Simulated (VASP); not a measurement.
# V4P3 (C2/m) in VASP: single point with r2SCAN

Aim: the single point of V4P3 with r2SCAN.

Everything below comes from runs of VASP 6.6.1. Logs are shortened: lines on timing, memory, paths and dates and some standing lists are left out, and cuts for length are marked.

### 1 The cell of the first run

Symmetry: C2/m, No. 12, monoclinic system. Conventional cell: a = 13.132 Å, b = 3.246 Å, c = 8.831 Å, α = 90.00°, β = 100.52°, γ = 90.00°. Within 3.3 Å of P (site symmetry m) lie 7 V at 2.32 to 2.41 Å and 4 P at 3.21 to 3.25 Å. P (site symmetry m) has 8 V at 2.41 to 2.48 Å and 2 P at 3.25 Å within 3.3 Å. Within 3.3 Å of P (site symmetry m) lie 6 V at 2.36 to 2.49 Å and 6 P at 3.21 to 3.27 Å. Within 3.3 Å of V (site symmetry 2/m) lie 6 P at 2.36 to 2.48 Å and 8 V at 3.08 to 3.25 Å. V (site symmetry 2/m) has 4 P at 2.40 to 2.48 Å and 10 V at 2.59 to 3.25 Å within 3.3 Å. Within 3.3 Å of V (site symmetry m) lie 5 P at 2.36 to 2.41 Å and 9 V at 2.59 to 3.25 Å. Within 3.5 Å of V (site symmetry m) lie 6 P at 2.32 to 2.49 Å and 7 V at 2.77 to 3.41 Å. Within 3.5 Å of V (site symmetry m) lie 5 P at 2.41 to 2.45 Å and 11 V at 2.75 to 3.41 Å.

### 2 Single point, r2SCAN

POSCAR

```
V4P3
1.0
    0.0000000000      3.2461650000      0.0000000000
    6.5659550000     -1.6230830000      0.0000000000
    1.6124720000      0.0000000000     -8.6823340000
P V
6 8
Direct
    0.0694500000      0.1389000000      0.7337700000
    0.9305500000      0.8611000000      0.2662300000
    0.8212200000      0.6424400000      0.6517300000
    0.1787800000      0.3575600000      0.3482700000
    0.3591600000      0.7183200000      0.9895700000
    0.6408400000      0.2816800000      0.0104300000
    0.0000000000      0.0000000000      0.0000000000
    0.0000000000      0.0000000000      0.5000000000
    0.4382000000      0.8764000000      0.7269100000
    0.5618000000      0.1236000000      0.2730900000
    0.2251200000      0.4502400000      0.8225300000
    0.7748800000      0.5497600000      0.1774700000
    0.6579600000      0.3159200000      0.5556000000
    0.3420400000      0.6840800000      0.4444000000
```

INCAR.step1

```
SYSTEM = V4P3
PREC     = Accurate       ! precision mode
ENCUT    = 520            ! plane-wave cutoff, eV
ISMEAR   = -1             ! smearing method
SIGMA    = 0.0305         ! smearing width, eV
LREAL    = .FALSE.        ! projectors in reciprocal space
LASPH    = .TRUE.         ! aspherical terms in the spheres
NELM     = 80             ! most SCF steps
NBANDS   = 80             ! bands
GGA      = PE             ! functional
ALGO     = Normal         ! electronic algorithm
EDIFF    = 1E-4           ! SCF threshold, eV
LWAVE    = .TRUE.         ! write WAVECAR
LCHARG   = .FALSE.        ! write CHGCAR
```

INCAR.step2

```
SYSTEM = V4P3
PREC     = Accurate       ! precision mode
ENCUT    = 520            ! plane-wave cutoff, eV
EDIFF    = 1E-6           ! SCF threshold, eV
ISMEAR   = -1             ! smearing method
SIGMA    = 0.0305         ! smearing width, eV
LREAL    = .FALSE.        ! projectors in reciprocal space
LASPH    = .TRUE.         ! aspherical terms in the spheres
NELM     = 80             ! most SCF steps
ALGO     = Normal         ! electronic algorithm
ISIF     = 2              ! what is computed and relaxed
LWAVE    = .FALSE.        ! write WAVECAR
LCHARG   = .TRUE.         ! write CHGCAR
METAGGA  = R2SCAN         ! meta-GGA
LMIXTAU  = .TRUE.       
LELF     = .TRUE.         ! ELF
LVHAR    = .TRUE.       
NBANDS   = 80             ! bands
ISTART   = 1
```

KPOINTS

```
regular mesh
0
G
  6 6 3
  0 0 0
```

Potentials or basis: VASP PAW PBE potentials, release 64 (P, V_sv).

Launch:

```console
$ cat potpaw_PBE.64/P/POTCAR potpaw_PBE.64/V_sv/POTCAR > POTCAR
$ cp INCAR.step1 INCAR
$ mpirun -np 1 vasp_std > vasp.out
$ cp INCAR.step2 INCAR
$ mpirun -np 1 vasp_std > vasp.out
```

OUTCAR:

```text
SYSTEM = V4P3
   PREC = Accurate
   ENCUT = 520
   EDIFF = 1E-6
   ISMEAR = -1
   LREAL = .FALSE.
   LASPH = .TRUE.
   NELM = 80
   ISIF = 2
   METAGGA = R2SCAN
   ISTART = 1

 ion  position               nearest neighbor table
   1  0.069  0.139  0.734-  11 2.32   7 2.36   9 2.38   9 2.38   8 2.40  13 2.41  13 2.41
   2  0.931  0.861  0.266-  12 2.32   7 2.36  10 2.38  10 2.38   8 2.40  14 2.41  14 2.41
   3  0.821  0.642  0.652-  11 2.41  11 2.41   9 2.41   9 2.41  14 2.42  14 2.42  13 2.45   8 2.48

   4  0.179  0.358  0.348-  12 2.41  12 2.41  10 2.41  10 2.41  13 2.42  13 2.42  14 2.45   8 2.48

   5  0.359  0.718  0.990-   9 2.36  12 2.44  12 2.44   7 2.48   7 2.48  11 2.49
   6  0.641  0.282  0.010-  10 2.36  11 2.44  11 2.44   7 2.48   7 2.48  12 2.49
   7  0.000  0.000  0.000-   1 2.36   2 2.36   6 2.48   5 2.48   6 2.48   5 2.48
   8  0.000  0.000  0.500-   1 2.40   2 2.40   3 2.48   4 2.48  10 2.59   9 2.59  10 2.59   9 2.59
                            13 2.75  14 2.75  13 2.75  14 2.75
   9  0.438  0.876  0.727-   5 2.36   1 2.38   1 2.38   3 2.41   3 2.41   8 2.59   8 2.59  11 2.77

  10  0.562  0.124  0.273-   6 2.36   2 2.38   2 2.38   4 2.41   4 2.41   8 2.59   8 2.59  12 2.77

  11  0.225  0.450  0.823-   1 2.32   3 2.41   3 2.41   6 2.44   6 2.44   5 2.49   9 2.77
  12  0.775  0.550  0.177-   2 2.32   4 2.41   4 2.41   5 2.44   5 2.44   6 2.49  10 2.77
  13  0.658  0.316  0.556-   1 2.41   1 2.41   4 2.42   4 2.42   3 2.45   8 2.75   8 2.75
  14  0.342  0.684  0.444-   2 2.41   2 2.41   3 2.42   3 2.42   4 2.45   8 2.75   8 2.75

  LATTYP: Found a base centered monoclinic cell.
 ALAT       =    13.1319100000
 B/A-ratio  =     0.2471967140
 C/A-ratio  =     0.6724686502
 COS(beta)  =    -0.1825964129

  Lattice vectors:

 A1 = (  -6.5659550000,  -1.6230820000,   0.0000000000)
 A2 = (  -6.5659550000,   1.6230830000,   0.0000000000)
 A3 = (   1.6124720000,   0.0000000000,  -8.6823340000)

Analysis of symmetry for initial positions (statically):
=====================================================================
 Subroutine PRICEL returns:
 Original cell was already a primitive cell.

 Routine SETGRP: Setting up the symmetry group for a
 base centered monoclinic supercell.

 Subroutine GETGRP returns: Found  4 space group operations
 (whereof  4 operations were pure point group operations)
 out of a pool of  4 trial point group operations.

The static configuration has the point symmetry C_2h.

[... 149 lines left out ...]
   EMIN   =  10.00;   EMAX   =-10.00  energy-range for DOS
   EFERMI =   0.00;   METHOD = LEGACY
   ISMEAR =    -1;   SIGMA  =   0.03  broadening in eV -4-tet -1-fermi 0-gaus
   EFERMI_NEDOS =   21; number of points for ismear=-14 and -15
   IALGO  =     38    algorithm
   IMIX   =      4    mixing-type and parameters
     AMIX     =   0.40;   BMIX     =  1.00
     AMIX_MAG =   1.60;   BMIX_MAG =  1.00
  volume/ion in A,a.u.               =      13.22        89.20
  Fermi-wavevector in a.u.,A,eV,Ry     =   1.470082  2.778051 29.404093  2.161140
  Thomas-Fermi vector in A             =   2.585381
   LORBIT       =      0    0 simple, 1 ext, 2 COOP (PROOUT), +10 PAW based schemes
   METAGGA = R2SCAN    functional components
   LHFCALC =     F    Hartree Fock is set to
   AEXX    =    0.0000 exact exchange contribution
   IVDW    =     0    specifies the selected vdW correction
   LEPSILON=     F    determine dielectric tensor
   LRPA    =     F    only Hartree local field effects (RPA)
 non-spin polarized calculation
  energy-cutoff  :      520.00
  volume of cell :      185.06
 maximum number of plane-waves:      5011
   NGX = 13   NGY = 25   NGZ = 33

 number of electron     134.0000017 magnetization

 Free energy of the ion-electron system (eV)
  ---------------------------------------------------
  ext. energy  EPLUGINS =         0.00000000
  ---------------------------------------------------
  free energy    TOTEN  =      -179.41457735 eV

  energy without entropy =     -179.38243414  energy(sigma->0) =     -179.39850574

 E-fermi :  10.6228     XC(G=0): -13.3207

 val. band max:       10.6207416297   @ k =   0.0000   0.0000   0.3333
 cond. band min:      10.6272334427   @ k =   0.0000   0.5000   0.0000
 fundamental gap:      0.0064918130
 Fermi energy:        10.6227865925

 k-point     1 :       0.0000    0.0000    0.0000
  band No.  band energies     occupation
      1     -56.5247      2.00000
      2     -56.5223      2.00000
      3     -56.4950      2.00000
      4     -56.4683      2.00000
      5     -56.3392      2.00000
      6     -56.2839      2.00000
[... 1957 lines left out ...]
     78      12.2569      0.00000
     79      12.3094      0.00000

 [... further k-points ...]

 [bands above 79 left out]

------------------------ aborting loop because EDIFF is reached ----------------------------------------

  FORCE on cell =-STRESS in cart. coord.  units (eV):
  Direction    XX          YY          ZZ          XY          YZ          ZX
  --------------------------------------------------------------------------------------
  -------------------------------------------------------------------------------------
  Total        1.0632104     -1.7129731     -2.2546621     -0.0000001      0.0000001     -0.6732315
  in kB        9.2050215    -14.8305124    -19.5203257     -0.0000006      0.0000007     -5.8286778
  external PRESSURE =      -8.3819388 kB  Pullay stress =       0.0000000 kB

 VOLUME and BASIS-vectors are now :
 -----------------------------------------------------------------------------
  energy-cutoff  :      520.00
  volume of cell :      185.06
      direct lattice vectors                 reciprocal lattice vectors
     0.000000000  3.246165000  0.000000000     0.076150408  0.308055814  0.014142557
     6.565955000 -1.623083000  0.000000000     0.152300770  0.000000000  0.028285105
     1.612472000  0.000000000 -8.682334000     0.000000000  0.000000000 -0.115176403

 POSITION                                       TOTAL-FORCE (eV/Angst)
 -----------------------------------------------------------------------------------
      2.09519     -0.00000     -6.37084         0.000182      0.000000     -0.091110
      6.08323      1.62308     -2.31150        -0.000182     -0.000000      0.091110
      5.26913      1.62308     -5.65854         0.084868     -0.000000      0.084774
      2.90930     -0.00000     -3.02380        -0.084868      0.000000     -0.084774
      6.31211     -0.00000     -8.59178         0.322867     -0.000000     -0.070198
      1.86632      1.62308     -0.09056        -0.322867      0.000000      0.070198
      0.00000      0.00000      0.00000         0.000000      0.000000      0.000000
      0.80624      0.00000     -4.34117         0.000000      0.000000      0.000000
      6.92652     -0.00000     -6.31128         0.082223      0.000000     -0.625754
      1.25190      1.62308     -2.37106        -0.082223     -0.000000      0.625754
      4.28256     -0.00000     -7.14148        -0.241380      0.000000      0.246451
      3.89586      1.62308     -1.54085         0.241380     -0.000000     -0.246451
      2.97021      1.62308     -4.82390         0.325044     -0.000000     -0.035094
      5.20822     -0.00000     -3.85843        -0.325044      0.000000      0.035094
 -----------------------------------------------------------------------------------
    total drift:                                0.000000      0.000000      0.000000

  FREE ENERGIE OF THE ION-ELECTRON SYSTEM (eV)
  ---------------------------------------------------
  free  energy   TOTEN  =      -179.4145773457 eV

  energy  without entropy=     -179.3824341419  energy(sigma->0) =     -179.39850574
```

Run time: 1.8 h. Hardware: 1 thread of Oxide Virtual Turin-like, shared host; peak memory 0.5 GiB.

Results:

| Property | Result |
| --- | --- |
| Free energy | -179.4146 eV |
| Pressure | -0.8 GPa |
| Largest force | 0.631 eV/Å |
| Band gap on the k mesh | zero (bands 67 and 68 overlap by 0.41 eV) |

Forces on the atoms (eV/Å):
```
P    0.000  0.000 -0.091
P    0.000  0.000  0.091
P    0.085  0.000  0.085
P   -0.085  0.000 -0.085
P    0.323  0.000 -0.070
P   -0.323  0.000  0.070
V    0.000  0.000  0.000
V    0.000  0.000  0.000
V    0.082  0.000 -0.626
V   -0.082  0.000  0.626
V   -0.241  0.000  0.246
V    0.241  0.000 -0.246
V    0.325  0.000 -0.035
V   -0.325  0.000  0.035
```

Stress tensor (GPa, compression positive):
```
 0.92  0.00 -0.58
 0.00 -1.48  0.00
-0.58  0.00 -1.95
```

Caveat: the PAW data sets were made with another functional, which shifts forces and pressure a little.
